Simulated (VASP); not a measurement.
An input for the unnamed code (written as the equivalent of a VASP run, and not itself run):

Unnamed-code input:
```yaml
crystal:
  lattice:
    - [0.0000000, 3.3000000, 3.3000000]
    - [3.3000000, 0.0000000, 3.3000000]
    - [3.3000000, 3.3000000, 0.0000000]
  atoms:
    - { symbol: Ba, position: [-0.0106061, 0.0106061, 0.0257576] }
    - { symbol: Se, position: [0.5000000, 0.5000000, 0.5000000] }
kpoints:
  mp_grid: { grid: [5, 5, 5] }
hamiltonian:
  xc: pbe
  pseudopotentials: { kind: paw }
scf:
  occupations: { method: gaussian, width: 0.05 }
  max_iter: 100
relax:
  max_steps: 40
  f_tol: 0.001
  cell: {}
output: { forces: true, stress: true, eigenvalues: true }
```

Question: Write the VASP files for the same calculation (PBE).

Answer: Several could match; the one computed here: 
File POSCAR:
```
BaSe
1
    0.0000000000     3.3000000000     3.3000000000
    3.3000000000     0.0000000000     3.3000000000
    3.3000000000     3.3000000000     0.0000000000
Ba Se
1 1
Direct
 -0.0106060606   0.0106060606   0.0257575758
  0.5000000000   0.5000000000   0.5000000000
```

KPOINTS:
```
Automatic mesh
0
Gamma
5 5 5
0 0 0
```

**INCAR**
```
SYSTEM = BaSe
PREC = Accurate
ENCUT = 400
EDIFF = 1E-7
NELM = 100
ALGO = Normal
LREAL = .FALSE.
LASPH = .TRUE.
ISMEAR = 0
SIGMA = 0.05
GGA = PE
LMAXMIX = 4
LWAVE = .FALSE.
LCHARG = .FALSE.
ISIF = 3
IBRION = 2
NSW = 40
EDIFFG = -0.001
```

POTCAR, in this order: Ba_sv Se (PBE.64 set). Program: vasp_std.

The two are equivalent in intent, not identical: each code has its own PAW files, so the cut-off isn't converted (ENCUT is set for VASP's; basis.ecutwfc is left out, and the unnamed code then takes the one that its files recommend); the unnamed code stops its SCF on the density residual and VASP on the energy change (EDIFF).

The compound is BaSe in the rock salt structure. In the starting cell atoms are displaced from their ideal sites. This run relaxes it. Symmetry was kept, so distortions that lower it aren't found.
